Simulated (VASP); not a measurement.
Computed with r2SCAN meta-GGA, VASP's PBE PAW potentials (set 64) (plane waves; VASP).

A VASP calculation is set up with these files.

POSCAR:
```
NaTaO3
1
    3.9478600000     0.0000000000     0.0000000000
    0.0000000000     3.9478600000     0.0000000000
    0.0000000000     0.0000000000     3.9478600000
Na Ta O
1 1 3
Direct
  0.0000000000   0.0000000000   0.0000000000
  0.5000000000   0.5000000000   0.5000000000
  0.5000000000   0.0000000000   0.5000000000
  0.0000000000   0.5000000000   0.5000000000
  0.5000000000   0.5000000000   0.0000000000
```

INCAR:
```
ALGO = Normal
CSHIFT = 0.1
EDIFF = 1E-7
ENCUT = 520
ISMEAR = 0
LASPH = .True.
LCHARG = .False.
LMAXMIX = 6
LMIXTAU = .True.
LOPTICS = .True.
LPEAD = .True.
LREAL = .False.
LWAVE = .False.
METAGGA = R2SCAN
NBANDS = 66
NEDOS = 1001
NELM = 100
PREC = Accurate
SIGMA = 0.01
SYSTEM = NaTaO3
```

### KPOINTS
```
Automatic mesh
0
Gamma
7 7 7
0 0 0
```

POTCAR, in this order: Na_pv Ta_pv O (PBE.64 set). Program: vasp_std.

Output of the run:

OUTCAR:
```
 ion  position               nearest neighbor table
   1  0.000  0.000  0.000-
   2  0.500  0.500  0.500-   3 1.97   4 1.97   5 1.97   5 1.97   3 1.97   4 1.97
   3  0.500  0.000  0.500-   2 1.97   2 1.97
   4  0.000  0.500  0.500-   2 1.97   2 1.97
   5  0.500  0.500  0.000-   2 1.97   2 1.97
  LATTYP: Found a simple cubic cell.
 ALAT       =     3.9478600000
 Subroutine PRICEL returns:
 Original cell was already a primitive cell.
 Subroutine GETGRP returns: Found 48 space group operations
The static configuration has the point symmetry O_h .
The dynamic configuration has the point symmetry O_h .
 Subroutine INISYM returns: Found 48 space group operations
 Subroutine IBZKPT returns following result:
 Found     20 irreducible k-points:

 Following reciprocal coordinates:
            Coordinates               Weight
  0.000000  0.000000  0.000000      1.000000
  0.142857  0.000000  0.000000      6.000000
  0.285714  0.000000  0.000000      6.000000
  0.428571  0.000000  0.000000      6.000000
  0.142857  0.142857  0.000000     12.000000
  0.285714  0.142857  0.000000     24.000000
  0.428571  0.142857  0.000000     24.000000
  0.285714  0.285714  0.000000     12.000000
  0.428571  0.285714  0.000000     24.000000
  0.428571  0.428571  0.000000     12.000000
  0.142857  0.142857  0.142857      8.000000
  0.285714  0.142857  0.142857     24.000000
  0.428571  0.142857  0.142857     24.000000
  0.285714  0.285714  0.142857     24.000000
  0.428571  0.285714  0.142857     48.000000
  0.428571  0.428571  0.142857     24.000000
  0.285714  0.285714  0.285714      8.000000
  0.428571  0.285714  0.285714     24.000000
  0.428571  0.428571  0.285714     24.000000
  0.428571  0.428571  0.428571      8.000000
 Subroutine IBZKPT_HF returns following result:
   k-points           NKPTS =     20   k-points in BZ     NKDIM =     20   number of bands    NBANDS=     66
   number of dos      NEDOS =   1001   number of ions     NIONS =      5
   total plane-waves  NPLWV =  27000
   dimension x,y,z NGX =    30 NGY =   30 NGZ =   30
   dimension x,y,z NGXF=    60 NGYF=   60 NGZF=   60
   ions per type =               1   1   3
   PREC   = accura    normal or accurate (medium, high low for compatibility)
   ISTART =      0    job   : 0-new  1-cont  2-samecut
   ICHARG =      2    charge: 1-file 2-atom 10-const
   ISPIN  =      1    spin polarized calculation?
   LNONCOLLINEAR =      F non collinear calculations
   LSORBIT =      F    spin-orbit coupling
   INIWAV =      1    electr: 0-lowe 1-rand  2-diag
   ENCUT  =  520.0 eV  38.22 Ry    6.18 a.u.   7.34  7.34  7.34*2*pi/ulx,y,z
   NELM   =    100;   NELMIN=  2; NELMDL= -5     # of ELM steps
   EDIFF  = 0.1E-06   stopping-criterion for ELM
   LREAL  =      F    real-space projection
   NLSPLINE    = F    spline interpolate recip. space projectors
   LMAXMIX     =    6 max onsite mixed and CHGCAR
   VOSKOWN=      0    Vosko Wilk Nusair interpolation
   EDIFFG = 0.1E-05   stopping-criterion for IOM
   NSW    =      0    number of steps for IOM
   NBLOCK =      1;   KBLOCK =      1    inner block; outer block
   IBRION =     -1    ionic relax: 0-MD 1-quasi-New 2-CG
   NFREE  =      0    steps in history (QN), initial steepest desc. (CG)
   ISIF   =      2    stress and relaxation
   ISYM   =      2    0-nonsym 1-usesym 2-fastsym
   TEIN   =    0.0    initial temperature
   TEBEG  =    0.0;   TEEND  =   0.0 temperature during run
   SMASS  =  -3.00    Nose mass-parameter (am)
   PSTRESS=    0.0 pullay stress
   NELECT =      36.0000    total number of electrons
   EFERMI =   0.00;   METHOD = LEGACY
   ISMEAR =     0;   SIGMA  =   0.01  broadening in eV -4-tet -1-fermi 0-gaus
   IALGO  =     38    algorithm
...
```

### OSZICAR
```
       N       E                     dE             d eps       ncg     rms          rms(c)
DAV:   1     0.304142127511E+03    0.30414E+03   -0.14319E+04  2680   0.622E+02
DAV:   2    -0.716266224753E+02   -0.37577E+03   -0.34305E+03  2736   0.228E+02
DAV:   3    -0.101783661660E+03   -0.30157E+02   -0.29485E+02  3136   0.620E+01
DAV:   4    -0.102169233280E+03   -0.38557E+00   -0.38516E+00  3032   0.675E+00
DAV:   5    -0.102170738815E+03   -0.15055E-02   -0.15055E-02  3032   0.450E-01    0.387E+01
DAV:   6    -0.856515227025E+02    0.16519E+02   -0.28975E+00  3070   0.164E+01    0.142E+01
DAV:   7    -0.839690062960E+02    0.16825E+01   -0.16194E+00  3022   0.473E+00    0.784E+00
DAV:   8    -0.880742935568E+02   -0.41053E+01   -0.62402E-01  2694   0.355E+00    0.787E-01
DAV:   9    -0.840240556579E+02    0.40502E+01   -0.27939E-01  2678   0.246E+00    0.903E-01
DAV:  10    -0.842268741283E+02   -0.20282E+00   -0.20780E-02  2750   0.628E-01    0.498E-01
DAV:  11    -0.844255410875E+02   -0.19867E+00   -0.27453E-02  2834   0.727E-01    0.133E-01
DAV:  12    -0.844358618674E+02   -0.10321E-01   -0.30359E-02  2698   0.743E-01    0.627E-02
DAV:  13    -0.844587686649E+02   -0.22907E-01   -0.87103E-03  2702   0.392E-01    0.432E-02
DAV:  14    -0.844618169975E+02   -0.30483E-02   -0.87957E-04  2900   0.134E-01    0.421E-02
DAV:  15    -0.844621955578E+02   -0.37856E-03   -0.20854E-04  2856   0.625E-02    0.355E-02
DAV:  16    -0.844622204089E+02   -0.24851E-04   -0.22067E-05  2910   0.191E-02    0.117E-02
DAV:  17    -0.844622235267E+02   -0.31178E-05   -0.26217E-06  2896   0.644E-03    0.440E-03
DAV:  18    -0.844622254255E+02   -0.18988E-05   -0.17662E-06  2768   0.694E-03    0.345E-03
DAV:  19    -0.844622247822E+02    0.64336E-06   -0.48751E-07  2756   0.367E-03    0.147E-03
DAV:  20    -0.844622251789E+02   -0.39674E-06   -0.59113E-08  2610   0.118E-03    0.476E-04
DAV:  21    -0.844622252504E+02   -0.71508E-07   -0.17951E-08  2472   0.626E-04
   1 F= -.84462225E+02 E0= -.84462225E+02  d E =-.234439E-30
 imaginary and real dielectric function
```

**OUTCAR**
```
------------------------ aborting loop because EDIFF is reached ----------------------------------------
  FORCE on cell =-STRESS in cart. coord.  units (eV):
  Direction    XX          YY          ZZ          XY          YZ          ZX
  --------------------------------------------------------------------------------------
  Total        0.0602031      0.0602031      0.0602031     -0.0000000      0.0000000      0.0000000
  in kB        1.5676336      1.5676336      1.5676336     -0.0000000      0.0000000      0.0000000
  external PRESSURE =       1.5676336 kB  Pullay stress =       0.0000000 kB
  volume of cell :       61.53
      direct lattice vectors                 reciprocal lattice vectors
     3.947860000  0.000000000  0.000000000     0.253301789  0.000000000  0.000000000
     0.000000000  3.947860000  0.000000000     0.000000000  0.253301789  0.000000000
     0.000000000  0.000000000  3.947860000     0.000000000  0.000000000  0.253301789
 POSITION                                       TOTAL-FORCE (eV/Angst)
 -----------------------------------------------------------------------------------
      0.00000      0.00000      0.00000         0.000000      0.000000      0.000000
      1.97393      1.97393      1.97393         0.000000      0.000000      0.000000
      1.97393      0.00000      1.97393         0.000000      0.000000      0.000000
      0.00000      1.97393      1.97393         0.000000      0.000000      0.000000
      1.97393      1.97393      0.00000         0.000000      0.000000      0.000000
 -----------------------------------------------------------------------------------
    total drift:                                0.000000      0.000000     -0.000000
  FREE ENERGIE OF THE ION-ELECTRON SYSTEM (eV)
  ---------------------------------------------------
  free  energy   TOTEN  =       -84.4622252504 eV

  energy  without entropy=      -84.4622252504  energy(sigma->0) =      -84.46222525

 plasma frequency squared (from intraband transitions) (eV^2)
  --------------------------------------------------------------------------------------
       0.000       0.000       0.000
       0.000       0.000       0.000
       0.000       0.000       0.000

 plasma frequency squared (from interband transitions, int dw w eps(2)(w)) (eV^2)
  --------------------------------------------------------------------------------------
     682.565       0.000      -0.000       0.000      -0.000      -0.000
      -0.000      -0.000     682.565       0.000       0.000       0.000
      -0.000       0.000       0.000      -0.000     682.565       0.000
```
(Selected blocks of OUTCAR.)

File OUTCAR:
```
 val. band max:        1.3880895676   @ k =   0.4286   0.4286   0.4286

 cond. band min:       4.2152385961   @ k =   0.0000   0.0000   0.0000


 Fermi energy:         1.4665703230

 k-point     1 :       0.0000    0.0000    0.0000
  band No.  band energies     occupation
      1     -33.7425      2.00000
      2     -33.7425      2.00000
      3     -33.7425      2.00000
      4     -21.2643      2.00000
      5     -21.2643      2.00000
      6     -21.2643      2.00000
      7     -17.3316      2.00000
      8     -16.5616      2.00000
      9     -16.5616      2.00000
     10      -1.3407      2.00000
     11      -1.3407      2.00000
     12      -1.3407      2.00000
     13       0.3262      2.00000
     14       0.3262      2.00000
     15       0.3262      2.00000
     16       0.6705      2.00000
     17       0.6705      2.00000
     18       0.6705      2.00000
     19       4.2152      0.00000
     20       4.2152      0.00000
     21       4.2153      0.00000
     22       6.9640      0.00000
     23       8.8523      0.00000
     24       8.8524      0.00000
     25      12.6691      0.00000
     26      13.1835      0.00000
     27      13.1835      0.00000
     28      16.4085      0.00000
     29      16.7435      0.00000
     30      16.7435      0.00000
     31      16.7435      0.00000
     32      19.9705      0.00000
     33      19.9705      0.00000
     34      19.9705      0.00000
     35      25.0702      0.00000
     36      25.9161      0.00000
     37      25.9161      0.00000
     38      25.9161      0.00000
     39      26.7913      0.00000
     40      26.7913      0.00000
     41      26.7913      0.00000
     42      30.3406      0.00000
     43      30.3475      0.00000
     44      30.3475      0.00000
     45      30.3475      0.00000
     46      34.8448      0.00000
     47      34.8448      0.00000
     48      36.7967      0.00000
     49      36.7967      0.00000
     50      36.7967      0.00000
     51      37.8858      0.00000
...
```

Unless said otherwise, spin-orbit coupling is left out, though it shifts the bands of the heavy elements here.

The structure comes from a computed database's NaTaO3 entry (Pm-3m); how it stands against other phases isn't given here. The cell was not relaxed at this level.
